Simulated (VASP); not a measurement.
# GW on SiO2

Aim: the quasiparticle gap of SiO2, and what it costs to get it. The cell has space group P6_422, a computed entry that need not be the common form of this compound. The start is a computed cell from the Materials Project.

Calculated with VASP 6.6.1; LDA; plane waves and PAW (Si_GW, O_GW), in the first sound run; inputs show where later runs differ.

## 1. Set-up

The structure is hexagonal, space group P6_422 (No. 181). The conventional cell has a = 5.061 Å, b = 5.061 Å, c = 5.541 Å, α = 90.00°, β = 90.00°, γ = 120.00°. Nearest to Si lie 4 O at 1.61 Å. O has 2 Si at 1.61 Å nearest. Farther neighbours and most contacts between anions are not listed.

## 2. Ground state

The orbitals come from a self-consistent LDA run with a tight EDIFF and a narrow smearing. KPOINTS_OPT adds the bands along a path, which shows whether the mesh holds the band edges.

INCAR reads:

```
SYSTEM = SiO2
PREC = Accurate
ENCUT = 440
EDIFF = 1E-08
NELM = 100
ISMEAR = 0
SIGMA = 0.01
LREAL = .FALSE.
ALGO = Normal
GGA = CA
NBANDS = 33
LORBIT = 11
LWAVE = .TRUE.
LCHARG = .FALSE.
KPAR = 4
```

POSCAR reads:

```
SiO2
1.0
    5.0605222284      0.0000000000      0.0000000000
   -2.5302611142      4.3825408062      0.0000000000
    0.0000000000      0.0000000000      5.5413533100
Si O
3 6
Direct
    0.0000000000      0.5000000000      0.3333333300
    0.5000000000      0.5000000000      0.6666666700
    0.5000000000      0.0000000000      0.0000000000
    0.5827892600      0.7913946300      0.8333333300
    0.7913946300      0.5827892600      0.5000000000
    0.7913946300      0.2086053700      0.1666666700
    0.4172107400      0.2086053700      0.8333333300
    0.2086053700      0.4172107400      0.5000000000
    0.2086053700      0.7913946300      0.1666666700
```

KPOINTS reads:

```
Automatic mesh
0
Gamma
3 3 4
0 0 0
```

KPOINTS_OPT reads:

```
Line mode
8
Line-mode
Reciprocal
  0.00000000   0.00000000   0.00000000 GAMMA
  0.50000000   0.00000000   0.00000000 M

  0.50000000   0.00000000   0.00000000 M
  0.33333333   0.33333333   0.00000000 K

  0.33333333   0.33333333   0.00000000 K
  0.00000000   0.00000000   0.00000000 GAMMA

  0.00000000   0.00000000   0.00000000 GAMMA
  0.00000000   0.00000000   0.50000000 A

  0.00000000   0.00000000   0.50000000 A
  0.50000000   0.00000000   0.50000000 L

  0.50000000   0.00000000   0.50000000 L
  0.33333333   0.33333333   0.50000000 H

  0.33333333   0.33333333   0.50000000 H
  0.00000000   0.00000000   0.50000000 A

  0.50000000   0.00000000   0.50000000 L
  0.50000000   0.00000000   0.00000000 M

  0.33333333   0.33333333   0.00000000 K
  0.33333333   0.33333333   0.50000000 H
```

Potentials, in the order of the species: Si_GW and O_GW (LDA family, release 64).

Command:

```sh
$ mpirun -np 8 vasp_std
```

Log:

```text
[banner, memory and clock lines left out]
running    8 mpi-ranks, on    1 nodes
 distrk:  each k-point on    2 cores,    4 groups
 distr:  one band on    1 cores,    2 groups

 POSCAR found type information on POSCAR SiO
 POSCAR found :  2 types and       9 ions
|                                                                             |
|           W    W    AA    RRRRR   N    N  II  N    N   GGGG   !!!           |
|           W    W   A  A   R    R  NN   N  II  NN   N  G    G  !!!           |
|           W    W  A    A  R    R  N N  N  II  N N  N  G       !!!           |
|           W WW W  AAAAAA  RRRRR   N  N N  II  N  N N  G  GGG   !            |
|           WW  WW  A    A  R   R   N   NN  II  N   NN  G    G                |
|           W    W  A    A  R    R  N    N  II  N    N   GGGG   !!!           |
|                                                                             |
|     For optimal performance we recommend to set                             |
|       NCORE = 2 up to number-of-cores-per-socket                            |
|     NCORE specifies how many cores store one orbital (NPAR=cpu/NCORE).      |
|     This setting can greatly improve the performance of VASP for DFT.       |
|     The default, NCORE=1 might be grossly inefficient on modern             |
|     multi-core architectures or massively parallel machines. Do your        |
|     Unfortunately you need to use the default for GW and RPA                |
|     calculations (for HF NCORE is supported but not extensively tested      |
|     yet).                                                                   |
|                                                                             |

 LDA part: xc-table for (Slater(with rela. corr.)+CA(PZ))
 , standard interpolation
|                                                                             |
|           W    W    AA    RRRRR   N    N  II  N    N   GGGG   !!!           |
|           W    W   A  A   R    R  NN   N  II  NN   N  G    G  !!!           |
|           W    W  A    A  R    R  N N  N  II  N N  N  G       !!!           |
|           W WW W  AAAAAA  RRRRR   N  N N  II  N  N N  G  GGG   !            |
|           WW  WW  A    A  R   R   N   NN  II  N   NN  G    G                |
|           W    W  A    A  R    R  N    N  II  N    N   GGGG   !!!           |
|                                                                             |
|     The number of bands has been changed from the values supplied in        |
|     The orbitals not found in the WAVECAR file will be initialized with     |
|     random numbers, which is usually adequate. For correlated               |
|     calculations, however, you should redo the groundstate calculation.     |
|     I found NBANDS = 33. Now, NBANDS = 34.                                  |
|                                                                             |

 POSCAR, INCAR and KPOINTS ok, starting setup
 FFT: planning ... GRIDC
 FFT: planning ... GRID_SOFT
 FFT: planning ... GRID
 WAVECAR not read
 entering main loop
       N       E                     dE             d eps       ncg     rms          rms(c)
DAV:   1     0.402582316387E+03    0.40258E+03   -0.22051E+04   700   0.117E+03
DAV:   3    -0.867443345975E+02   -0.36744E+02   -0.36343E+02   912   0.140E+02
DAV:   4    -0.882316110106E+02   -0.14873E+01   -0.14778E+01   896   0.342E+01
DAV:   5    -0.883243998862E+02   -0.92789E-01   -0.92738E-01   978   0.645E+00    0.186E+01
DAV:   6    -0.782674309520E+02    0.10057E+02   -0.36857E+01  1008   0.512E+01    0.544E+00
DAV:   7    -0.780490955775E+02    0.21834E+00   -0.92578E-01   862   0.546E+00    0.344E+00
DAV:   8    -0.779021092942E+02    0.14699E+00   -0.22635E-01   778   0.582E+00    0.456E-01
DAV:   9    -0.779009066524E+02    0.12026E-02   -0.34617E-02  1158   0.169E+00    0.133E-01
DAV:  10    -0.779016141779E+02   -0.70753E-03   -0.11804E-03   898   0.263E-01    0.375E-02
DAV:  11    -0.779015903157E+02    0.23862E-04   -0.14958E-04   984   0.926E-02    0.148E-02
DAV:  12    -0.779015903248E+02   -0.91636E-08   -0.17494E-05   972   0.331E-02    0.944E-03
DAV:  13    -0.779015900767E+02    0.24818E-06   -0.49825E-06   976   0.201E-02    0.224E-03
DAV:  14    -0.779015901273E+02   -0.50606E-07   -0.41276E-07   846   0.637E-03    0.174E-03
DAV:  15    -0.779015900586E+02    0.68654E-07   -0.23058E-07  1064   0.448E-03    0.256E-04
DAV:  16    -0.779015900585E+02    0.15507E-09   -0.93554E-09   564   0.808E-04
   1 F= -.77901590E+02 E0= -.77901590E+02  d E =-.233348E-23
 Start KPOINTS_OPT (optional k-point list driver)
k-point batch [1-9\72]
       N       E                     dE             ncg
DAV:   1     0.127748015330E+04   -0.36921E+04      660
DAV:   2    -0.259079370227E+04   -0.38683E+04      944
DAV:   3    -0.290993652195E+04   -0.31914E+03      872
DAV:   4    -0.292673532754E+04   -0.16799E+02      968
DAV:   5    -0.292727648147E+04   -0.54115E+00      910
DAV:   6    -0.292730200484E+04   -0.25523E-01     1070
DAV:   7    -0.292730249312E+04   -0.48828E-03      938
DAV:   8    -0.292730250980E+04   -0.16686E-04      982
DAV:   9    -0.292730251026E+04   -0.45287E-06      918
DAV:  10    -0.292730251030E+04   -0.42889E-07      662
DAV:  11    -0.292730251030E+04   -0.20927E-08      576
[...]
k-point batch [64-72\72]
       N       E                     dE             ncg
DAV:   1     0.131700883295E+04   -0.94429E+04      652
DAV:   2    -0.258377086783E+04   -0.39008E+04      920
DAV:   3    -0.291293050213E+04   -0.32916E+03      872
DAV:   4    -0.293215290436E+04   -0.19222E+02      990
DAV:   5    -0.293257162747E+04   -0.41872E+00      918
DAV:   6    -0.293260313299E+04   -0.31506E-01     1090
DAV:   7    -0.293260340369E+04   -0.27070E-03      914
DAV:   8    -0.293260341836E+04   -0.14661E-04      986
DAV:   9    -0.293260341876E+04   -0.40800E-06      904
DAV:  10    -0.293260341879E+04   -0.30502E-07      762
DAV:  11    -0.293260341880E+04   -0.69213E-09      546
 writing wavefunctions
```

Run time: 40 s. Hardware: 8 MPI ranks of Intel Xeon Platinum 8259CL at 2.50GHz (Skylake/Cascade Lake), shared host; peak memory 1.4 GiB; 4.1 min of CPU time.

Lines that name or quote the potential files are left out of all logs, and their timing lines are given in words.

OUTCAR, selected parts (step 2):

```text
ion  position               nearest neighbor table
   1  0.000  0.500  0.333-   6 1.61   9 1.61   8 1.61   5 1.61   3 3.13   3 3.13   2 3.13   2 3.13

  LATTYP: Found a hexagonal cell.
 ALAT       =     5.0605222284
 C/A-ratio  =     1.0950160991

 Subroutine GETGRP returns: Found 12 space group operations
 (whereof  4 operations were pure point group operations)

The static configuration has the point symmetry D_2 .
 The point group associated with its full space group is D_6 .

 Found      9 irreducible k-points:

   k-points           NKPTS =      9   k-points in BZ     NKDIM =      9   number of bands    NBANDS=     34

   dimension x,y,z NGX =    36 NGY =   36 NGZ =   40
   dimension x,y,z NGXF=    72 NGYF=   72 NGZF=   80

   ENCUT  =  440.0 eV  32.34 Ry    5.69 a.u.   8.66  8.66  9.48*2*pi/ulx,y,z

   NELECT =      48.0000    total number of electrons

 k-points in reciprocal lattice and weights: Automatic mesh
   0.00000000  0.00000000  0.00000000       0.028
   0.33333333  0.00000000  0.00000000       0.167
   0.33333333  0.33333333  0.00000000       0.056
   0.00000000  0.00000000  0.25000000       0.056
   0.33333333  0.00000000  0.25000000       0.333
   0.33333333  0.33333333  0.25000000       0.111
   0.00000000  0.00000000  0.50000000       0.028
   0.33333333  0.00000000  0.50000000       0.167
   0.33333333  0.33333333  0.50000000       0.056

 average (electrostatic) potential at core
       1 -72.5548       2 -72.5548       3 -72.5548       4 -74.4175       5 -74.4175
       6 -74.4175       7 -74.4175       8 -74.4175       9 -74.4175

 E-fermi :   0.1729

 k-point     1 :       0.0000    0.0000    0.0000
  band No.  band energies     occupation
    ...
     20      -0.8922      2.00000
     21      -0.8922      2.00000
     22      -0.3729      2.00000
     23      -0.3729      2.00000
     24      -0.0886      2.00000
     25       5.5623      0.00000
     26       8.7997      0.00000
     27       8.7997      0.00000
     28       9.0511      0.00000
     29       9.0511      0.00000
    ...

 k-point     2 :       0.3333    0.0000    0.0000
  band No.  band energies     occupation
    ...
     20      -1.1128      2.00000
     21      -0.9554      2.00000
     22      -0.7538      2.00000
     23      -0.2359      2.00000
     24       0.0240      2.00000
     25       6.8627      0.00000
     26       8.6800      0.00000
     27       9.2479      0.00000
     28       9.3481      0.00000
     29       9.6644      0.00000
    ...

 k-point     3 :       0.3333    0.3333    0.0000
  band No.  band energies     occupation
    ...
     20      -1.3661      2.00000
     21      -1.3661      2.00000
     22      -0.3831      2.00000
     23      -0.3831      2.00000
     24       0.0477      2.00000
     25       8.3384      0.00000
     26       8.3384      0.00000
     27       8.9259      0.00000
     28       9.3503      0.00000
     29      10.0263      0.00000
    ...

  Total       -3.0651736     -3.0651736     -3.0277273      0.0000000      0.0000000      0.0000000
  in kB      -39.9602796    -39.9602796    -39.4720959      0.0000000      0.0000000      0.0000000
  external PRESSURE =     -39.7975517 kB  Pullay stress =       0.0000000 kB

  energy-cutoff  :      440.00
  volume of cell :      122.90
      direct lattice vectors                 reciprocal lattice vectors
     5.060522228  0.000000000  0.000000000     0.197608064  0.114089069  0.000000000
    -2.530261114  4.382540806  0.000000000     0.000000000  0.228178138  0.000000000
     0.000000000  0.000000000  5.541353310     0.000000000  0.000000000  0.180461332

 POSITION                                       TOTAL-FORCE (eV/Angst)
 -----------------------------------------------------------------------------------
     -1.26513      2.19127      1.84712        -0.000000      0.000000      0.000000
      1.26513      2.19127      3.69424        -0.000000      0.000000      0.000000
      2.53026      0.00000      0.00000        -0.000000      0.000000      0.000000
      0.94678      3.46832      4.61779        -0.008749     -0.005051      0.000000
      2.53026      2.55410      2.77068        -0.000000     -0.010103     -0.000000
      3.47704      0.91422      0.92356        -0.008749      0.005051      0.000000
      1.58348      0.91422      4.61779         0.008749      0.005051     -0.000000
      0.00000      1.82844      2.77068        -0.000000      0.010103      0.000000
     -0.94678      3.46832      0.92356         0.008749     -0.005051     -0.000000
 -----------------------------------------------------------------------------------
    total drift:                                0.000000     -0.000000     -0.000071

  FREE ENERGIE OF THE ION-ELECTRON SYSTEM (eV)
  ---------------------------------------------------
  free  energy   TOTEN  =       -77.9015900585 eV

  energy  without entropy=      -77.9015900585  energy(sigma->0) =      -77.90159006

 total charge
# of ion       s       p       d       tot
------------------------------------------
    1        0.614   0.983   0.538   2.136
    2        0.614   0.983   0.538   2.136
    3        0.614   0.983   0.538   2.136
    4        1.508   3.648   0.000   5.156
    5        1.508   3.648   0.000   5.156
    6        1.508   3.648   0.000   5.156
    7        1.508   3.648   0.000   5.156
    8        1.508   3.648   0.000   5.156
    9        1.508   3.648   0.000   5.156
--------------------------------------------------
tot         10.890  24.839   1.614  37.343

[... 3 further parts left out ...]
```

Numbers from this step:

```
free energy (TOTEN)               : -77.9016 eV
Fermi energy                      : 0.1729 eV
pressure                          : -3.980 GPa
least gap on mesh and path        : 5.445 eV
least direct gap on mesh and path : 5.651 eV
```

The highest empty bands on the path are converged less tightly, to about 0.1 eV. The electronic bands at the labelled points (eV, zero at the valence-band top; v1 is the highest filled band, c1 the lowest empty one):

| point | v4 | v3 | v2 | v1 | c1 | c2 | c3 | c4 |
| --- | --- | --- | --- | --- | --- | --- | --- | --- |
| Γ | -1.01 | -0.49 | -0.49 | -0.21 | 5.45 | 8.68 | 8.68 | 8.93 |
| 0.57 of the way | -1.09 | -0.74 | -0.36 | -0.14 | 6.46 | 8.58 | 9.02 | 9.17 |
| M | -1.20 | -1.03 | -0.36 | -0.01 | 7.49 | 8.31 | 9.34 | 9.41 |
| 0.43 of the way | -1.26 | -0.81 | -0.36 | -0.04 | 7.65 | 8.37 | 9.09 | 9.29 |
| K | -1.48 | -0.50 | -0.50 | -0.07 | 8.22 | 8.22 | 8.81 | 9.23 |
| 0.43 of the way | -0.94 | -0.92 | -0.30 | -0.15 | 6.74 | 8.75 | 8.78 | 9.28 |
| Γ | -1.01 | -0.49 | -0.49 | -0.21 | 5.45 | 8.68 | 8.68 | 8.93 |
| 0.57 of the way | -1.04 | -0.44 | -0.12 | -0.05 | 6.15 | 8.30 | 8.33 | 8.91 |
| A | -1.19 | -0.29 | -0.01 | -0.01 | 7.26 | 7.26 | 8.18 | 9.52 |
| 0.43 of the way | -1.10 | -0.46 | -0.22 | -0.14 | 7.62 | 7.67 | 8.63 | 9.31 |
| L | -0.95 | -0.75 | -0.72 | -0.36 | 8.47 | 8.90 | 8.95 | 9.10 |
| 0.43 of the way | -0.94 | -0.79 | -0.74 | -0.43 | 8.46 | 8.94 | 9.00 | 9.32 |
| H | -0.93 | -0.90 | -0.69 | -0.69 | 8.48 | 9.12 | 9.12 | 9.33 |
| 0.57 of the way | -1.09 | -0.51 | -0.26 | -0.19 | 7.73 | 7.79 | 8.77 | 9.29 |
| A | -1.19 | -0.29 | -0.01 | -0.01 | 7.26 | 7.26 | 8.18 | 9.52 |
| jump to L | -0.95 | -0.75 | -0.72 | -0.36 | 8.47 | 8.90 | 8.95 | 9.10 |
| 0.43 of the way | -1.19 | -0.86 | -0.50 | -0.20 | 7.90 | 8.56 | 9.12 | 9.54 |
| M | -1.20 | -1.03 | -0.36 | -0.01 | 7.49 | 8.31 | 9.34 | 9.41 |
| jump to K | -1.48 | -0.50 | -0.50 | -0.07 | 8.22 | 8.22 | 8.81 | 9.23 |
| 0.43 of the way | -1.26 | -0.61 | -0.55 | -0.22 | 8.32 | 8.38 | 8.99 | 9.43 |
| H | -0.93 | -0.90 | -0.69 | -0.69 | 8.48 | 9.12 | 9.12 | 9.33 |

Of the projections kept (Si, O), the largest for each band there; the rest of the weight can lie on other orbitals:

```
point      v4      v3      v2      v1      c1       c2       c3       c4
    Γ  O 0.95  O 0.97  O 0.97  O 0.98  O 0.76  Si 0.52  Si 0.52  Si 0.70
    M  O 0.93  O 0.95  O 0.97  O 0.99  O 0.72   O 0.78   O 0.53  Si 0.61
    K  O 0.92  O 0.97  O 0.97  O 0.99  O 0.81   O 0.81   O 0.66  Si 0.75
    Γ  O 0.95  O 0.97  O 0.97  O 0.98  O 0.76  Si 0.52  Si 0.52  Si 0.70
    A  O 0.93  O 0.97  O 0.99  O 0.99  O 0.82   O 0.82  Si 0.87  Si 0.79
    L  O 0.95  O 0.95  O 0.94  O 0.98  O 0.53   O 0.51   O 0.86  Si 0.60
```

The cell has a gap of 5.44 eV on mesh and path and a pressure of -4.0 GPa, which holds the misfit of the given cell and coordinates with this functional, and any error of cutoff, mesh and data sets.

(Continued in part 2 of 3.)

[Lines on the potential files, build, host, timing and source positions are cut from VASP's logs without a mark.]

[Logs are printed without paths, hosts, clocks, repeated set-up lines and the standing remarks that a program may print on its own settings, such as how far it seeks lower states.]

[Hosts, paths, dates, database ids (printed as entryN), source tags and the programs' standing remarks are cut or masked in the printed files.]

[Pressures printed for these runs are not shown converged in the cutoff: they can be off by several GPa and have the wrong sign.]

[In band tables of VASP the shares of atoms and orbitals are scaled to a sum of 1 inside the atoms' spheres.]
